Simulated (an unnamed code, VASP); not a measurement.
# ZrTeSe in two plane-wave programs, part 3 of 3

Aim: how closely do two programs agree when they are given the same cell, functional and k mesh? The cell is taken from a series of runs on this material, whose earlier steps may have relaxed, scaled, displaced or heated it; both programs get it as it stands.

VASP 6.6.1 and the unnamed code.

So far: The structure; the unnamed code: zone-centre phonons, PBE, pair 1; VASP: zone-centre phonons, PBE, pair 1; Comparison.

## (5) VASP: zone-centre phonons, PBE, pair 2

Level of this step: PBE; plane waves and PAW (Zr_sv, Se, Te) (VASP).

Second derivatives magnify differences that forces hide, and they need a tight electronic threshold.

Input file INCAR:

```
SYSTEM = ZrTeSe
PREC = Accurate
ENCUT = 500
EDIFF = 1E-08
NELM = 120
ISMEAR = 1
SIGMA = 0.2
LREAL = .FALSE.
ALGO = Normal
GGA = PE
NBANDS = 18
LASPH = .TRUE.
LORBIT = 11
LWAVE = .FALSE.
LCHARG = .FALSE.
ISIF = 2
IBRION = 8
GGA_COMPAT = .FALSE.
NELMDL = -8
KPAR = 2
```

Input file POSCAR:

```
ZrTeSe
1.0
    3.8500928296      0.0000000000      0.0000000000
   -1.9250464148      3.3342781973      0.0000000000
    0.0000000000      0.0000000000     30.0000000000
Zr Se Te
1 1 1
Direct
    0.0000000000      0.0000000000      0.3367009459
    0.3333333333      0.6666666667      0.3867485555
    0.6666666667      0.3333333333      0.2732171654
```

Input file KPOINTS:

```
Automatic mesh
0
Gamma
12 12 1
0 0 0
```

Potentials, in the order of the species: Zr_sv, Se and Te (PBE family, release 64).

The run is started by

```console
$ mpirun -np 2 vasp_std
```

Numbers of over 12 decimals in the logs are rounded to 6 here.

Log:

```text
[... set-up lines as in an earlier step ...]
 entering main loop
       N       E                     dE             d eps       ncg     rms          rms(c)
DAV:   1     0.177856956489E+03    0.17786E+03   -0.91943E+03   844   0.916E+02
DAV:   2     0.136019221755E+01   -0.17650E+03   -0.17234E+03   960   0.209E+02
DAV:   3    -0.187584345573E+02   -0.20119E+02   -0.20005E+02  1200   0.677E+01
DAV:   4    -0.198289733658E+02   -0.10705E+01   -0.10677E+01  1078   0.127E+01
[...]
DAV:  28    -0.185228697986E+02   -0.11299E-06    0.62407E-10   632   0.731E-05    0.260E-05
DAV:  29    -0.185228698377E+02   -0.39090E-07    0.83477E-10   624   0.444E-05    0.153E-05
DAV:  30    -0.185228698472E+02   -0.95165E-08    0.10473E-09   580   0.183E-05
   1 F= -.18522870E+02 E0= -.18522362E+02  d E =-.152274E-02
 Linear response reoptimize wavefunctions to high precision
DAV:   1    -0.185228698527E+02   -0.54292E-08    0.10408E-09   608   0.132E-05
DAV:   2    -0.185228698527E+02    0.22737E-10    0.10690E-09   500   0.345E-06
[...]
RMM:  14    -0.428527160121E-01   -0.19229E-07    0.16439E-07  7159   0.870E-05    0.153E-05
RMM:  15    -0.428527500243E-01   -0.34012E-07   -0.13210E-07  6602   0.557E-05    0.253E-06
RMM:  16    -0.428527548274E-01   -0.48032E-08    0.56738E-08  7028   0.350E-05    0.277E-06
 first order change of Fermi-energy   0.23160E-03
 force on displaced ion       3 direction 1 :  -2.395   0.000  -0.001
 Linear response progress:
  Degree of freedom:   6/  6
       N       E                     dE             d eps       ncg     rms          rms(c)
RMM:   1    -0.826800642988E-01   -0.82680E-01    0.25200E-03  1728   0.855E-01
RMM:   2    -0.784280004966E-01    0.42521E-02   -0.61428E-03  1400   0.303E-01    0.134E-01
RMM:   3    -0.784022247195E-01    0.25776E-04   -0.57733E-04  1389   0.108E-01    0.933E-02
RMM:   4    -0.784586996216E-01   -0.56475E-04   -0.18419E-04  1488   0.503E-02    0.608E-02
[...]
RMM:  16    -0.785246517971E-01   -0.43766E-07   -0.41962E-07  1581   0.959E-05    0.124E-05
RMM:  17    -0.785246690963E-01   -0.17299E-07   -0.26133E-07  1679   0.503E-05    0.104E-05
RMM:  18    -0.785246752190E-01   -0.61227E-08   -0.13122E-09  1596   0.349E-05    0.894E-06
 first order change of Fermi-energy  -0.65322E+00
 force on displaced ion       3 direction 3 :  -0.000  -0.000  -7.763
 Linear response finished
```

From OUTCAR (step 5):

```text
  Total        0.4983864      0.4983864      0.0390210      0.0000000      0.0000000      0.0000000
  in kB        2.0733969      2.0733969      0.1623358      0.0000000      0.0000000      0.0000000
  external PRESSURE =       1.4363765 kB  Pullay stress =       0.0000000 kB

 POSITION                                       TOTAL-FORCE (eV/Angst)
 -----------------------------------------------------------------------------------
      0.00000      0.00000     10.10103         0.000000      0.000000     -0.003354
     -0.00000      2.22285     11.60246        -0.000000     -0.000000      0.016355
      1.92505      1.11143      8.19651         0.000000      0.000000     -0.013001
 -----------------------------------------------------------------------------------
    total drift:                                0.000000     -0.000000      0.000007

[... 2 further parts left out ...]
```

## (6) the unnamed code: zone-centre phonons, PBE, pair 2

The same cell, functional, mesh and smearing now go to the unnamed code, which takes its cutoff from its data sets.

The cell is taken from a series of runs on this material, whose earlier steps may have relaxed, scaled, displaced or heated it; both programs get it as it stands.

Input file input.yaml:

```yaml
crystal:
  lattice:
    - [3.8500928296, 0.0, 0.0]
    - [-1.9250464148, 3.3342781973, 0.0]
    - [0.0, 0.0, 30.0]
  atoms:
    - { symbol: Zr, position: [0.0, 0.0, 0.3367009459] }
    - { symbol: Se, position: [0.3333333333, 0.6666666667, 0.3867485555] }
    - { symbol: Te, position: [0.6666666667, 0.3333333333, 0.2732171654] }
  periodic: [true, true, false]
kpoints:
  mp_grid: { grid: [12, 12, 1] }
hamiltonian:
  xc: pbe
  pseudopotentials: { kind: paw, paw: { folder: soft_1 } }
scf:
  occupations: { method: methfessel_paxton, width: 0.2 }
output:
  eigenvalues: true
phonons:
  method: dfpt
```

The run is started by

```console
$ dft run input.yaml --threads 4 --pin off --max-ram 16384MiB --backend cpu --events-out ev --progress --plain --runs-dir out
```

Log:

```text
[...]
Crystal: 3 atoms, lattice volume = 385.118 Å³
Basis set: ecut = 420 eV, 7553 PW (Γ), exchange–correlation on 54×54×432 points (8 copies of the dense FFT grid, shifted against one another)
Bands: 27, of which v1, the nominal top of the filled ones, is band 22 counted from 1 (21 counted from 0)
Symmetry: 6 space group operations
k-points: 43 of 144 (irreducible under 2 space group operations, time reversal used)
[...]
k-point 2: bands = [... 18 lower, -7.5447, -6.5246, -6.0590, -5.4011, -4.2551, -3.3573, -3.2478, -1.8646, ... 1 higher]
  k-point 42: bands = [... 18 lower, -7.9764, -7.5843, -7.2799, -6.6987, -3.7922, -3.3237, -2.5800, -1.7488, ... 1 higher]
[...]
ASR residual: 1.281e-4 → 0.000e0 eV/Å²; symmetrization residual: 3.440e-5 eV/Å²
  ASR residual per site (eV/Å²): 1.28e-4 1.59e-5 5.69e-5
  Γ frequencies (cm⁻¹): 0.00 0.00 0.00 92.53 92.53 143.80 143.80 153.63 241.53
[...]
[key lines of the parts left out:]
SCF converged after 12 iterations
Free energy (F): -16636.363616 eV
Fermi energy:    -4.897894 eV
```

Wall time 93 s (4 threads of Arm Neoverse V2, shared host); peak memory 1.9 GiB.

## (7) Comparison

What differs besides the data sets and the points named for the pairs above, as far as they apply: the data sets hold 44 valence electrons in the unnamed code (on its PAW soft_1 files) and 24 in VASP. Total energies have different zeros and are not compared.

The two programs side by side:

| quantity | unnamed code | VASP | difference |
| --- | --- | --- | --- |
| optical mode 1 to 2 (cm⁻¹) | 92.5 | 92.7 | -0.19 % |
| optical mode 3 to 4 (cm⁻¹) | 143.8 | 144.6 | -0.55 % |
| optical mode 5 (cm⁻¹) | 153.6 | 153.8 | -0.11 % |
| optical mode 6 (cm⁻¹) | 241.5 | 241.6 | -0.04 % |

Modes are paired by rising frequency, not by their patterns, so a pair may set unlike modes beside each other; they are those without the splitting of longitudinal modes. Where the cell holds vacuum, a pressure given here is an average over it and none of the material.

## (8) Results

```
r.m.s. difference of the optical zone-centre modes, each program's sorted by frequency (zone-centre phonons, PBE, pair 1) : 0.80 cm⁻¹
difference in optical mode 4 (zone-centre phonons, PBE, pair 1)                                                           : -0.9 %
r.m.s. difference of the optical zone-centre modes, each program's sorted by frequency (zone-centre phonons, PBE, pair 2) : 0.48 cm⁻¹
difference in optical mode 3 to 4 (zone-centre phonons, PBE, pair 2)                                                      : -0.5 %
```

In words: The r.m.s. difference of the optical zone-centre modes, each program's sorted by frequency is 0.80 cm⁻¹ (zone-centre phonons, PBE, pair 1). The data sets hold unlike numbers of valence electrons (44 in the unnamed code and 24 in VASP), so part of the differences may come from the potentials. Among the rows given in per cent, the largest difference of the zone-centre phonons, PBE, pair 1 pair is in optical mode 4, -0.9 %. Among the rows given in per cent, the largest difference of the zone-centre phonons, PBE, pair 2 pair is in optical mode 3 to 4, -0.5 %. Such differences can come from data sets, numerical settings and the points named under the comparisons, not from the functional's error against experiment.

[Lines on the potential files, build, host, timing and source positions are cut from VASP's logs without a mark.]

[Logs are printed without paths, hosts, clocks, repeated set-up lines and the standing remarks that a program may print on its own settings, such as how far it seeks lower states.]

[Hosts, paths, dates, database ids (printed as entryN), source tags and the programs' standing remarks are cut or masked in the printed files.]

[VASP runs that did not converge can be left out without a line of their own.]
